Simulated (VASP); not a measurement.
Runs of VASP 6.6.1 on PtBr2. It takes space group C2/m (No. 12, monoclinic). The conventional cell has a = 6.951 Å, b = 4.261 Å, c = 4.901 Å, α = 90.00°, β = 90.04°, γ = 90.00°. Around Pt (site symmetry 2/m) lie 6 Br at 2.59 to 2.87 Å. Br (site symmetry m) is surrounded by 3 Pt at 2.59 to 2.87 Å. The cell comes from a database or a generator and needn't be the stable form of this composition.

```csv
level,spin,U,fixed moment (μB),gap on the mesh (eV),pressure (GPa),moment (μB),largest force (eV/Å)
r2SCAN+U,"collinear, random start",Pt d U = 4 eV,-,1.08,0.2,2.00,1.49
r2SCAN+U,"collinear, ferromagnetic start",Pt d U = 3 eV,-,0.75,-0.2,2.00,1.50
r2SCAN+U,"collinear, zero start",Pt d U = 3 eV,-,none,-3.7,0.00,1.60
PBEsol+U,"collinear, random start",Pt d U = 4 eV,-,none,(c),0.70,1.28
PBEsol+U,"collinear, ferromagnetic start",Pt d U = 4 eV,-,none,-6.4,0.41,1.29
PBEsol+U,"collinear, random start",Pt d U = 3 eV,-,none,-7.3,0.17,(b)
PBEsol+U,"collinear, ferromagnetic start",Pt d U = 4 eV,4,-,8.2,4.00,0.53
r2SCAN+U,"collinear, random start",Pt d U = 3 eV,-,none,-2.6,0.02,1.34
r2SCAN+U,"collinear, ferromagnetic start",Pt d U = 4 eV,-,1.08,0.2,2.00,1.48
PBEsol+U,"collinear, ferromagnetic start",Pt d U = 3 eV,1,-,-6.2,1.00,1.34
r2SCAN+U,"collinear, zero start",Pt d U = 4 eV,-,none,-2.9,0.00,(a)
```

Alike in all rows: task single point; potentials or basis VASP PAW PBE potentials, release 64 (Pt, Br); cell as given; k mesh 5 × 5 × 4; cutoff (eV) 520; smearing gaussian 0.05 eV.

Question: Fill in the values left out.

Answer: (a) 1.72; (b) 1.41; (c) -6.5.

Caveats: the PAW data sets were made with another functional, which shifts forces and pressure a little; spin-orbit coupling is left out, which moves the levels of the heavy elements (some runs); an odd mesh through Γ misses points on the zone boundary, where band edges often lie (some runs); the total moment is fixed, so each spin has its own Fermi level (some runs); the moment is held away from its start (some runs).

A k mesh can miss the band edges, and the runs leave out spin-orbit coupling on Br, Pt.

A gap of «none» marks a metal or a gap under the smearing width.

Wall times with 3 atoms in the input: PBEsol+U single point (5 runs), 34 s to 3 min each; r2SCAN+U single point (6 runs), 3.4 to 10 min each. They ran on one MPI rank of AMD EPYC 9R45 (Zen 5) or Intel Xeon 6975P-C (Granite Rapids). Launch command: `mpirun -np 1 vasp_std > vasp.out`. The times give a sense of scale, and aren't a controlled comparison. The hosts were shared with other jobs.
